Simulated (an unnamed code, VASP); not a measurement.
# Cross-check of TaP2S2 (1T-TaS2 under blue phosphorene, AB) between VASP and the unnamed code, part 2 of 2

Aim: how closely do two programs agree when they are given the same cell, functional and k mesh? Of the first pair: The structure shown is the start of the unnamed-code relaxation below; VASP solves that cell, so the two are compared at the walk's first step.

VASP 6.6.1 and the unnamed code.

So far: The structure; the unnamed code: relaxation, PBE with D3(BJ).

### Step 3. VASP: single point, PBE with D3(BJ), start cell, pair 1

Level of this step: PBE with D3(BJ), zero-moment start; plane waves and PAW (S, Ta_pv, P) (VASP).

The same cell, functional, mesh and smearing now go to VASP, with its own data sets.

Lines of VASP's logs that name or quote its potential files are left out.

INCAR reads:

```
SYSTEM = TaP2S2
PREC = Accurate
ENCUT = 400
EDIFF = 1E-06
NELM = 200
ISMEAR = -1
SIGMA = 0.05
LREAL = .FALSE.
ALGO = Normal
GGA = PE
IVDW = 12
NBANDS = 25
ISPIN = 2
MAGMOM = -0 0 0 -0 0
LASPH = .TRUE.
LMAXMIX = 4
LORBIT = 11
LWAVE = .FALSE.
LCHARG = .FALSE.
ISIF = 2
LDIPOL = .TRUE.
IDIPOL = 3
DIPOL = 0.5 0.5 0.5
LVHAR = .TRUE.
GGA_COMPAT = .FALSE.
NELMDL = -8
KPAR = 2
```

POSCAR reads:

```
TaP2S2
1.0
    3.3100000000      0.0000000000      0.0000000000
   -1.6550000000      2.8665440000      0.0000000000
    0.0000000000      0.0000000000     46.6279600000
S Ta P
2 1 2
Direct
    0.6666666667      0.3333333333      0.4160593772
    0.3333333333      0.6666666667      0.4908634219
    0.0000000000      0.0000000000      0.4534613996
    0.0000000000      0.0000000000      0.5573471368
    0.6666666667      0.3333333333      0.5839406228
```

KPOINTS reads:

```
Automatic mesh
0
Gamma
12 12 1
0 0 0
```

The projector-augmented-wave data sets are S, Ta_pv and P (PBE family, release 64).

Command:

```
$ mpirun -np 2 vasp_std
```

Numbers of over 12 decimals in the logs are rounded to 6 here.

The program printed:

```text
[banner, memory and clock lines left out]
running    2 mpi-ranks, on    1 nodes
 distrk:  each k-point on    1 cores,    2 groups
 distr:  one band on    1 cores,    1 groups

 POSCAR found type information on POSCAR S TaP
 POSCAR found :  3 types and       5 ions
 LDA part: xc-table for (Slater+PW92), standard interpolation
 POSCAR, INCAR and KPOINTS ok, starting setup
 FFT: planning ... GRIDC
 FFT: planning ... GRID_SOFT
 FFT: planning ... GRID
 WAVECAR not read
 entering main loop
       N       E                     dE             d eps       ncg     rms          rms(c)
DAV:   1     0.185768244170E+03    0.18577E+03   -0.11320E+04  2324   0.760E+02
DAV:   2    -0.114742481064E+02   -0.19724E+03   -0.18854E+03  2895   0.174E+02
DAV:   3    -0.346784341981E+02   -0.23204E+02   -0.22943E+02  2511   0.600E+01
DAV:   4    -0.352676811987E+02   -0.58925E+00   -0.58487E+00  2660   0.115E+01
DAV:   5    -0.352849619355E+02   -0.17281E-01   -0.17234E-01  2646   0.192E+00
DAV:   6    -0.352857082118E+02   -0.74628E-03   -0.74569E-03  2815   0.388E-01
DAV:   7    -0.352857323074E+02   -0.24096E-04   -0.24093E-04  2725   0.576E-02
DAV:   8    -0.352857329757E+02   -0.66837E-06   -0.66820E-06  2328   0.885E-03    0.174E+01
DAV:   9    -0.337018457101E+02    0.15839E+01   -0.41728E+00  2151   0.131E+01    0.989E+00
DAV:  10    -0.337073023639E+02   -0.54567E-02   -0.21747E+00  2302   0.938E+00    0.412E+00
DAV:  11    -0.335022834187E+02    0.20502E+00   -0.10841E+00  2368   0.828E+00    0.139E+00
DAV:  12    -0.333970265814E+02    0.10526E+00   -0.31752E-01  2645   0.515E+00    0.657E-01
DAV:  13    -0.333898280100E+02    0.71986E-02   -0.69535E-02  2385   0.153E+00    0.402E-01
DAV:  14    -0.333883232341E+02    0.15048E-02   -0.13175E-02  2572   0.619E-01    0.276E-01
[...]
DAV:  25    -0.333878938994E+02   -0.84863E-05   -0.13897E-07  1746   0.153E-03    0.119E-03
DAV:  26    -0.333879045831E+02   -0.10684E-04   -0.15725E-07  1704   0.142E-03    0.480E-04
DAV:  27    -0.333879107773E+02   -0.61942E-05   -0.12557E-07  1659   0.961E-04    0.540E-04
DAV:  28    -0.333879144390E+02   -0.36617E-05   -0.37366E-08  1489   0.707E-04    0.476E-04
DAV:  29    -0.333879175444E+02   -0.31054E-05   -0.62728E-08  1587   0.604E-04    0.311E-04
DAV:  30    -0.333879186258E+02   -0.10814E-05   -0.16610E-08  1400   0.471E-04    0.164E-04
DAV:  31    -0.333879196275E+02   -0.10017E-05   -0.18308E-08  1427   0.463E-04    0.147E-04
DAV:  32    -0.333879200995E+02   -0.47203E-06   -0.67338E-09  1305   0.271E-04
   1 F= -.34889785E+02 E0= -.34880606E+02  d E =-.183576E-01  mag=     0.0000
```

Hardware: 2 MPI ranks of Intel Xeon at 2.80GHz (Skylake/Cascade Lake), shared host.

OUTCAR, selected parts (step 3):

```text
ion  position               nearest neighbor table
   1  0.667  0.333  0.416-   3 2.59   3 2.59   3 2.59
   2  0.333  0.667  0.491-   3 2.59   3 2.59   3 2.59
   3  0.000  0.000  0.453-   2 2.59   1 2.59   2 2.59   2 2.59   1 2.59   1 2.59
   4  0.000  0.000  0.557-   5 2.28   5 2.28   5 2.28
   5  0.667  0.333  0.584-   4 2.28   4 2.28   4 2.28

  LATTYP: Found a hexagonal cell.
 ALAT       =     3.3100000000
 C/A-ratio  =    14.0869969789

 Subroutine GETGRP returns: Found  6 space group operations
 (whereof  6 operations were pure point group operations)

The static configuration has the point symmetry C_3v.

 Found     19 irreducible k-points:

   k-points           NKPTS =     19   k-points in BZ     NKDIM =     19   number of bands    NBANDS=     25

   dimension x,y,z NGX =    24 NGY =   24 NGZ =  320
   dimension x,y,z NGXF=    48 NGYF=   48 NGZF=  640

   ENCUT  =  400.0 eV  29.40 Ry    5.42 a.u.   5.40  5.40 76.04*2*pi/ulx,y,z

   NELECT =      33.0000    total number of electrons

 k-points in reciprocal lattice and weights: Automatic mesh
   0.00000000  0.00000000  0.00000000       0.007
   0.08333333  0.00000000  0.00000000       0.042
   0.16666667 -0.00000000  0.00000000       0.042
   0.25000000  0.00000000  0.00000000       0.042
   0.33333333  0.00000000  0.00000000       0.042
   0.41666667  0.00000000  0.00000000       0.042
   0.50000000  0.00000000  0.00000000       0.021
   0.08333333  0.08333333  0.00000000       0.042
   0.16666667  0.08333333  0.00000000       0.083
[...]
0.33333333  0.25000000  0.00000000       0.083
   0.33333333  0.33333333  0.00000000       0.014

 dipolmoment           0.000000      0.000000     -0.018774 electrons x Angstroem

 average (electrostatic) potential at core
       1 -94.3534       2 -94.4485       3 -46.5607       4 -92.0523       5 -92.0297

 E-fermi :  -2.7709

 spin component 1
 k-point     1 :       0.0000    0.0000    0.0000
  band No.  band energies     occupation
    ...
     12      -4.1351      1.00000
     13      -4.1351      1.00000
     14      -4.0102      1.00000
     15      -2.8118      0.69379
     16      -2.8118      0.69378
     17      -2.7473      0.38429
     18      -2.1123      0.00000
     19      -2.1123      0.00000
     20      -0.3425      0.00000
     21      -0.1313      0.00000
    ...

 k-point     2 :       0.0833    0.0000    0.0000
  band No.  band energies     occupation
    ...
     12      -4.9678      1.00000
     13      -4.3734      1.00000
     14      -3.9493      1.00000
     15      -3.6487      1.00000
     16      -3.1817      0.99973
     17      -2.6407      0.06888
     18      -1.9163      0.00000
     19      -1.7662      0.00000
     20      -0.4466      0.00000
     21       0.1699      0.00000
    ...

 k-point     3 :       0.1667   -0.0000    0.0000
  band No.  band energies     occupation
    ...
     13      -4.8894      1.00000
     14      -4.7877      1.00000
     15      -3.8597      1.00000
     16      -3.6601      1.00000
     17      -2.8310      0.76880
     18      -1.7323      0.00000
     19      -1.3132      0.00000
     20      -1.0606      0.00000
     21       0.3780      0.00000
     22       0.7393      0.00000
    ...

 k-point     4 :       0.2500    0.0000    0.0000
  band No.  band energies     occupation
    ...
     13      -5.1655      1.00000
     14      -5.0168      1.00000
     15      -3.9254      1.00000
     16      -3.8895      1.00000
     17      -3.2684      0.99995
     18      -1.7485      0.00000
     19      -1.3124      0.00000
     20      -0.8988      0.00000
     21       0.6239      0.00000
     22       0.9461      0.00000
    ...

 k-point     5 :       0.3333    0.0000    0.0000
  band No.  band energies     occupation
    ...
     13      -5.3894      1.00000
     14      -5.3528      1.00000
     15      -4.1940      1.00000
     16      -3.9871      1.00000
     17      -3.7020      1.00000
     18      -1.9768      0.00000
     19      -0.7785      0.00000
     20      -0.4228      0.00000
     21       0.2058      0.00000
     22       1.0621      0.00000
    ...

 k-point     6 :       0.4167    0.0000    0.0000
  band No.  band energies     occupation
    ...
     13      -5.5458      1.00000
     14      -5.5255      1.00000
     15      -4.7899      1.00000
     16      -3.9935      1.00000
     17      -3.9527      1.00000
     18      -1.9548      0.00000
     19      -0.3882      0.00000
     20       0.0646      0.00000
     21       0.1100      0.00000
     22       1.0992      0.00000
    ...

 Edisp (eV)   -1.50187

  Total      -3.49899    -3.49899    -9.44436     0.00000     0.00000     0.00000
  in kB     -12.67127   -12.67127   -34.20191     0.00000     0.00000     0.00000
  external pressure =      -19.85 kB  Pullay stress =        0.00 kB

  energy-cutoff  :      400.00
  volume of cell :      442.42
      direct lattice vectors                 reciprocal lattice vectors
     3.310000000  0.000000000  0.000000000     0.302114804  0.174426068  0.000000000
    -1.655000000  2.866544000  0.000000000     0.000000000  0.348852137  0.000000000
     0.000000000  0.000000000 46.627960000     0.000000000  0.000000000  0.021446360

 POSITION                                       TOTAL-FORCE (eV/Angst)
 -----------------------------------------------------------------------------------
      1.65500      0.95551     19.40000         0.000000      0.000000      2.446945
     -0.00000      1.91103     22.88796         0.000000      0.000000     -2.410206
      0.00000      0.00000     21.14398         0.000000      0.000000      0.088238
      0.00000      0.00000     25.98796        -0.000000      0.000000      0.152555
      1.65500      0.95551     27.22796        -0.000000     -0.000000     -0.277532
 -----------------------------------------------------------------------------------
    total drift:                               -0.000000      0.000000      0.000118

  FREE ENERGIE OF THE ION-ELECTRON SYSTEM (eV)
  ---------------------------------------------------
  free  energy   TOTEN  =       -34.8897851700 eV

  energy  without entropy=      -34.8714275944  energy(sigma->0) =      -34.88060638

 vacuum level on the upper side and lower side of the slab         2.181         2.539

 total charge
# of ion       s       p       d       tot
------------------------------------------
    1        1.363   2.298   0.000   3.661
    2        1.363   2.300   0.000   3.663
    3        0.279   6.167   2.176   8.622
    4        1.101   1.336   0.000   2.437
    5        1.097   1.345   0.000   2.442
--------------------------------------------------
tot          5.203  13.446   2.176  20.825

 magnetization (x)
# of ion       s       p       d       tot
------------------------------------------
    1       -0.000   0.000   0.000  -0.000
    2        0.000   0.000   0.000   0.000
    3        0.000   0.000   0.000   0.000
    4       -0.000  -0.000   0.000  -0.000
    5       -0.000  -0.000   0.000  -0.000
--------------------------------------------------
tot         -0.000  -0.000   0.000   0.000

[... 1 further part left out ...]
```

This run allows spin, but its moments start at zero, where symmetry between the spins tends to hold them. Its electron count is odd, so without a moment it is a metal by construction.

### Step 4. Side by side

Known differences besides the potentials themselves: the unnamed code cuts the interaction across the vacuum, VASP repeats the sheet with a dipole correction (LDIPOL); the data sets hold 35 valence electrons in the unnamed code (on its default PAW (the set named soft_2) files) and 33 in VASP; the cutoff is 420 eV in the unnamed code and 400 eV in VASP. Total energies have different zeros and are not compared.

Forces (eV/Å; atoms numbered as in POSCAR):

```tsv
atom	unnamed code x, y, z	VASP x, y, z
S1	0.000, 0.000, 2.446	0.000, 0.000, 2.447
S2	0.000, 0.000, -2.409	0.000, 0.000, -2.410
Ta3	0.000, 0.000, 0.091	0.000, 0.000, 0.088
P4	0.000, 0.000, 0.071	0.000, 0.000, 0.153
P5	0.000, 0.000, -0.199	0.000, 0.000, -0.278
```

The forces differ by 29 meV/Å r.m.s., which is 3.3 % of the r.m.s. force of 0.891 eV/Å (both taken over all components). Moments aren't recorded for both runs of this pair, so they may hold unlike magnetic states. Where the cell holds vacuum, a pressure given here is an average over it and none of the material.

### Step 5. Further runs

Further runs change the set-up of one program: the unnamed code's method, potentials or start, or VASP's data sets, cutoff or form of LDA. The table gives that difference for each run.

```tsv
run	r.m.s. force difference (meV/Å)
as above	29
VASP with the data sets S, Ta_sv_GW and P	29
```

### Step 6. The unnamed code: relaxation, PBE with D3(BJ)

This run makes the geometry at which the two programs are then compared.

The structure compared here is the end of the unnamed-code relaxation.

This is the run of step 2 again, met here at its other cell.

### Step 7. VASP: single point, PBE with D3(BJ), relaxed cell, pair 2

The same cell, functional, mesh and smearing now go to VASP, with its own data sets.

INCAR is that of step 3.

POSCAR reads:

```
TaP2S2
1.0
    3.3030619360      0.0000000000      0.0000000000
   -1.6515309680      2.8605355469      0.0000000000
    0.0000000000      0.0000000000     46.6279602428
S Ta P
2 1 2
Direct
    0.6666666667      0.3333333333      0.4240266097
    0.3333333333      0.6666666667      0.4909834739
    0.0000000000      0.0000000000      0.4576290894
    0.0000000000      0.0000000000      0.5513473123
    0.6666666667      0.3333333333      0.5776854782
```

KPOINTS is that of step 3.

Command:

```
$ mpirun -np 2 vasp_std
```

The program printed:

```text
[... set-up lines as in an earlier step ...]
 entering main loop
       N       E                     dE             d eps       ncg     rms          rms(c)
DAV:   1     0.191882774372E+03    0.19188E+03   -0.11496E+04  2308   0.765E+02
DAV:   2    -0.109767327964E+02   -0.20286E+03   -0.19339E+03  2883   0.175E+02
DAV:   3    -0.348416873466E+02   -0.23865E+02   -0.23599E+02  2575   0.614E+01
DAV:   4    -0.354115829919E+02   -0.56990E+00   -0.56555E+00  2636   0.114E+01
[...]
DAV:  24    -0.337992976596E+02   -0.14597E-04   -0.27864E-07  1747   0.164E-03    0.116E-03
DAV:  25    -0.337993005186E+02   -0.28591E-05   -0.11969E-07  1775   0.982E-04    0.115E-03
DAV:  26    -0.337993014354E+02   -0.91674E-06   -0.14465E-08  1488   0.498E-04
   1 F= -.35412569E+02 E0= -.35404828E+02  d E =-.154819E-01  mag=    -0.0000
```

Hardware: 2 MPI ranks of Intel Xeon at 2.80GHz (Skylake/Cascade Lake), shared host.

Parts of OUTCAR (step 7):

```text
 Edisp (eV)   -1.61327

  Total      -0.08248    -0.08248    -0.08988     0.00000     0.00000     0.00000
  in kB      -0.29995    -0.29995    -0.32688     0.00000     0.00000     0.00000
  external pressure =       -0.31 kB  Pullay stress =        0.00 kB

 POSITION                                       TOTAL-FORCE (eV/Angst)
 -----------------------------------------------------------------------------------
      1.65153      0.95351     19.77150        -0.000000     -0.000000     -0.005145
     -0.00000      1.90702     22.89356        -0.000000     -0.000000      0.003381
      0.00000      0.00000     21.33831         0.000000      0.000000     -0.003203
      0.00000      0.00000     25.70820         0.000000      0.000000      0.083853
      1.65153      0.95351     26.93630         0.000000      0.000000     -0.078886
 -----------------------------------------------------------------------------------
    total drift:                               -0.000000      0.000000      0.000778

  FREE ENERGIE OF THE ION-ELECTRON SYSTEM (eV)
  ---------------------------------------------------
  free  energy   TOTEN  =       -35.4125685239 eV

  energy  without entropy=      -35.3970866087  energy(sigma->0) =      -35.40482757

 magnetization (x)
# of ion       s       p       d       tot
------------------------------------------
    1       -0.000  -0.000   0.000  -0.000
    2        0.000  -0.000   0.000   0.000
    3        0.000  -0.000  -0.000  -0.000
    4        0.000   0.000   0.000   0.000
    5        0.000   0.000   0.000   0.000
--------------------------------------------------
tot          0.000  -0.000  -0.000  -0.000

[... 1 part as in an earlier step ...]

[... 2 further parts left out ...]
[key lines of the parts left out:]
E-fermi :  -2.6859
```

### Step 8. Comparison

What differs besides the data sets and the points named for the pairs above, as far as they apply: the data sets hold 35 valence electrons in the unnamed code (on its default PAW (the set named soft_2) files) and 33 in VASP. Total energies have different zeros and are not compared.

Forces (eV/Å; atoms numbered as in POSCAR):

```tsv
atom	unnamed code x, y, z	VASP x, y, z
S1	0.000, 0.000, 0.000	0.000, 0.000, -0.005
S2	0.000, 0.000, 0.000	0.000, 0.000, 0.003
Ta3	0.000, 0.000, 0.000	0.000, 0.000, -0.003
P4	0.000, 0.000, 0.000	0.000, 0.000, 0.084
P5	0.000, 0.000, 0.000	0.000, 0.000, -0.079
```

The forces differ by 30 meV/Å r.m.s., where the r.m.s. force is 0.000 eV/Å in the unnamed code and 0.030 eV/Å in VASP: the atoms lie near their places of rest in the unnamed code, so a percentage would say little (all taken over all components). Where the cell holds vacuum, a pressure given here is an average over it and none of the material.

### Step 9. What came out

| Item | Value |
| --- | --- |
| r.m.s. force difference (single point, PBE with D3(BJ), start cell, pair 1) | 3.3 % of the r.m.s. force |
| r.m.s. force difference (single point, PBE with D3(BJ), relaxed cell, pair 2) | 30 meV/Å |

In words: The r.m.s. force difference is 30 meV/Å (single point, PBE with D3(BJ), relaxed cell, pair 2), beyond the 12 meV/Å picked in this series as the mark of a large difference. The data sets hold unlike numbers of valence electrons (35 in the unnamed code and 33 in VASP), so part of the differences may come from the potentials. For single point, PBE with D3(BJ), start cell, pair 1, no further run moves any of the tabulated differences by more than a quarter of its size. What causes the difference of the single point, PBE with D3(BJ), relaxed cell, pair 2 pair stays open here. How closely two codes agree says nothing of how well the functional describes the real material.

[Lines on the potential files, build, host, timing and source positions are cut from VASP's logs without a mark.]

[Logs are printed without paths, hosts, clocks, repeated set-up lines and the standing remarks that a program may print on its own settings, such as how far it seeks lower states.]

[Hosts, paths, dates, database ids (printed as entryN), source tags and the programs' standing remarks are cut or masked in the printed files.]

[VASP runs that did not converge can be left out without a line of their own.]
